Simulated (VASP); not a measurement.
Method: PBE GGA, VASP's PBE PAW potentials (set 64) (plane waves; VASP).

VASP ran on this input.

**KPOINTS**
```
kpoints
0
Gamma
  6 6 6
```

**POSCAR**
```
TlBr
1
    4.0698000000     0.0000000000     0.0000000000
    0.0000000000     4.0698000000     0.0000000000
    0.0000000000     0.0000000000     4.0698000000
Tl Br
1 1
Direct
  0.0000000000   0.0000000000   0.0000000000
  0.5000000000   0.5000000000   0.5000000000
```

### INCAR
```
EDIFF = 1E-6   # SCF stop (eV)
ENCUT = 400   # plane-wave cut-off (eV)
ISMEAR = 0   # Gaussian
LWAVE = .FALSE.
LCHARG = .FALSE.
LMAXMIX = 4   # l cut-off of mixed one-centre charges
PREC = Accurate
GGA = PE
ALGO = Normal
NELM = 100   # most electronic steps
LASPH = .TRUE.
ISIF = 2   # forces and stress, cell fixed
SYSTEM = TlBr
LREAL = .FALSE.
SIGMA = 0.05
```

POTCAR, in this order: Tl_d Br (PBE.64 set). Program: vasp_std.

Output of the run:

### OUTCAR
```
 ion  position               nearest neighbor table
   1  0.000  0.000  0.000-
   2  0.500  0.500  0.500-
  LATTYP: Found a simple cubic cell.
 ALAT       =     4.0698000000
 Subroutine PRICEL returns:
 Original cell was already a primitive cell.
 Subroutine GETGRP returns: Found 48 space group operations
The static configuration has the point symmetry O_h .
The dynamic configuration has the point symmetry O_h .
 Subroutine INISYM returns: Found 48 space group operations
 Subroutine IBZKPT returns following result:
 Found     20 irreducible k-points:

 Following reciprocal coordinates:
            Coordinates               Weight
  0.000000  0.000000  0.000000      1.000000
  0.166667  0.000000  0.000000      6.000000
  0.333333  0.000000  0.000000      6.000000
  0.500000  0.000000  0.000000      3.000000
  0.166667  0.166667  0.000000     12.000000
  0.333333  0.166667  0.000000     24.000000
  0.500000  0.166667  0.000000     12.000000
  0.333333  0.333333  0.000000     12.000000
  0.500000  0.333333  0.000000     12.000000
  0.500000  0.500000  0.000000      3.000000
  0.166667  0.166667  0.166667      8.000000
  0.333333  0.166667  0.166667     24.000000
  0.500000  0.166667  0.166667     12.000000
  0.333333  0.333333  0.166667     24.000000
  0.500000  0.333333  0.166667     24.000000
  0.500000  0.500000  0.166667      6.000000
  0.333333  0.333333  0.333333      8.000000
  0.500000  0.333333  0.333333     12.000000
  0.500000  0.500000  0.333333      6.000000
  0.500000  0.500000  0.500000      1.000000
   k-points           NKPTS =     20   k-points in BZ     NKDIM =     20   number of bands    NBANDS=     14
   number of dos      NEDOS =    301   number of ions     NIONS =      2
   total plane-waves  NPLWV =  21952
   dimension x,y,z NGX =    28 NGY =   28 NGZ =   28
   dimension x,y,z NGXF=    56 NGYF=   56 NGZF=   56
   ions per type =               1   1
   PREC   = accura    normal or accurate (medium, high low for compatibility)
   ISTART =      0    job   : 0-new  1-cont  2-samecut
   ICHARG =      2    charge: 1-file 2-atom 10-const
   ISPIN  =      1    spin polarized calculation?
   LNONCOLLINEAR =      F non collinear calculations
   LSORBIT =      F    spin-orbit coupling
   INIWAV =      1    electr: 0-lowe 1-rand  2-diag
   ENCUT  =  400.0 eV  29.40 Ry    5.42 a.u.   6.64  6.64  6.64*2*pi/ulx,y,z
   NELM   =    100;   NELMIN=  2; NELMDL= -5     # of ELM steps
   EDIFF  = 0.1E-05   stopping-criterion for ELM
   LREAL  =      F    real-space projection
   NLSPLINE    = F    spline interpolate recip. space projectors
   LMAXMIX     =    4 max onsite mixed and CHGCAR
   VOSKOWN=      0    Vosko Wilk Nusair interpolation
   EDIFFG = 0.1E-04   stopping-criterion for IOM
   NSW    =      0    number of steps for IOM
   NBLOCK =      1;   KBLOCK =      1    inner block; outer block
   IBRION =     -1    ionic relax: 0-MD 1-quasi-New 2-CG
   NFREE  =      0    steps in history (QN), initial steepest desc. (CG)
   ISIF   =      2    stress and relaxation
   ISYM   =      2    0-nonsym 1-usesym 2-fastsym
   TEIN   =    0.0    initial temperature
   TEBEG  =    0.0;   TEEND  =   0.0 temperature during run
   SMASS  =  -3.00    Nose mass-parameter (am)
   PSTRESS=    0.0 pullay stress
   NELECT =      20.0000    total number of electrons
   EFERMI =   0.00;   METHOD = LEGACY
   ISMEAR =     0;   SIGMA  =   0.05  broadening in eV -4-tet -1-fermi 0-gaus
   IALGO  =     38    algorithm
   LDIAG  =      T    sub-space diagonalisation (order eigenvalues)
   IMIX   =      4    mixing-type and parameters
     AMIX     =   0.40;   BMIX     =  1.00
     AMIX_MAG =   1.60;   BMIX_MAG =  1.00
...
```

File OSZICAR:
```
       N       E                     dE             d eps       ncg     rms          rms(c)
DAV:   1     0.872072518893E+02    0.87207E+02   -0.85099E+03   576   0.996E+02
DAV:   2    -0.223853488391E+01   -0.89446E+02   -0.87086E+02   686   0.221E+02
DAV:   3    -0.583822115027E+01   -0.35997E+01   -0.35948E+01   614   0.406E+01
DAV:   4    -0.585806190928E+01   -0.19841E-01   -0.19840E-01   686   0.379E+00
DAV:   5    -0.585824056471E+01   -0.17866E-03   -0.17866E-03   650   0.341E-01    0.251E+00
DAV:   6    -0.557481583712E+01    0.28342E+00   -0.50075E-01   622   0.374E+00    0.146E+00
DAV:   7    -0.554376447231E+01    0.31051E-01   -0.16007E-01   566   0.188E+00    0.824E-01
DAV:   8    -0.554450485415E+01   -0.74038E-03   -0.19932E-02   608   0.100E+00    0.138E-01
DAV:   9    -0.554429689385E+01    0.20796E-03   -0.18261E-03   664   0.234E-01    0.843E-02
DAV:  10    -0.554446808430E+01   -0.17119E-03   -0.38941E-04   590   0.111E-01    0.240E-02
DAV:  11    -0.554446357814E+01    0.45062E-05   -0.42163E-05   632   0.457E-02    0.542E-03
DAV:  12    -0.554446452962E+01   -0.95148E-06   -0.34103E-06   586   0.119E-02
   1 F= -.55444645E+01 E0= -.55444645E+01  d E =-.558581E-11
```

### OUTCAR
```
------------------------ aborting loop because EDIFF is reached ----------------------------------------
  FORCE on cell =-STRESS in cart. coord.  units (eV):
  Direction    XX          YY          ZZ          XY          YZ          ZX
  --------------------------------------------------------------------------------------
  Total       -0.1315623     -0.1315623     -0.1315623      0.0000000     -0.0000000     -0.0000000
  in kB       -3.1269633     -3.1269633     -3.1269633      0.0000000     -0.0000000     -0.0000000
  external PRESSURE =      -3.1269633 kB  Pullay stress =       0.0000000 kB
  volume of cell :       67.41
      direct lattice vectors                 reciprocal lattice vectors
     4.069800000  0.000000000  0.000000000     0.245712320  0.000000000  0.000000000
     0.000000000  4.069800000  0.000000000     0.000000000  0.245712320  0.000000000
     0.000000000  0.000000000  4.069800000     0.000000000  0.000000000  0.245712320
  FREE ENERGIE OF THE ION-ELECTRON SYSTEM (eV)
  ---------------------------------------------------
  free  energy   TOTEN  =        -5.5444645296 eV

  energy  without entropy=       -5.5444645296  energy(sigma->0) =       -5.54446453
```
(Selected blocks of OUTCAR.)

File OUTCAR:
```
 val. band max:        1.6897094545   @ k =   0.5000   0.0000   0.0000

 cond. band min:       3.7178306364   @ k =   0.5000   0.0000   0.0000


 Fermi energy:         1.9022302130

 k-point     1 :       0.0000    0.0000    0.0000
  band No.  band energies     occupation
      1     -11.6657      2.00000
      2      -8.2961      2.00000
      3      -8.2961      2.00000
      4      -8.1511      2.00000
      5      -8.1511      2.00000
      6      -8.1511      2.00000
      7      -2.8049      2.00000
      8       0.6699      2.00000
      9       0.6699      2.00000
     10       0.6699      2.00000
     11       8.6929      0.00000
     12       8.6929      0.00000
     13       8.6930      0.00000
     14       8.8812      0.00000

 k-point     2 :       0.1667    0.0000    0.0000
  band No.  band energies     occupation
      1     -11.6205      2.00000
      2      -8.2942      2.00000
      3      -8.2689      2.00000
      4      -8.1629      2.00000
      5      -8.1629      2.00000
      6      -8.1500      2.00000
      7      -2.9680      2.00000
      8       0.7698      2.00000
      9       0.7698      2.00000
     10       0.7784      2.00000
     11       6.8247      0.00000
     12       8.3856      0.00000
     13       8.3856      0.00000
     14       9.0563      0.00000

 k-point     3 :       0.3333    0.0000    0.0000
  band No.  band energies     occupation
      1     -11.5262      2.00000
      2      -8.2903      2.00000
      3      -8.2158      2.00000
      4      -8.1861      2.00000
      5      -8.1861      2.00000
      6      -8.1480      2.00000
      7      -3.2989      2.00000
      8       0.9850      2.00000
      9       0.9850      2.00000
     10       1.2173      2.00000
     11       4.7784      0.00000
     12       7.7713      0.00000
     13       7.7713      0.00000
     14       9.5346      0.00000

 k-point     4 :       0.5000    0.0000    0.0000
  band No.  band energies     occupation
...
```

Unless said otherwise, spin-orbit coupling is left out, though it shifts the bands of the heavy elements here.

The compound is TlBr in the CsCl type structure. The cell was not relaxed at this level.
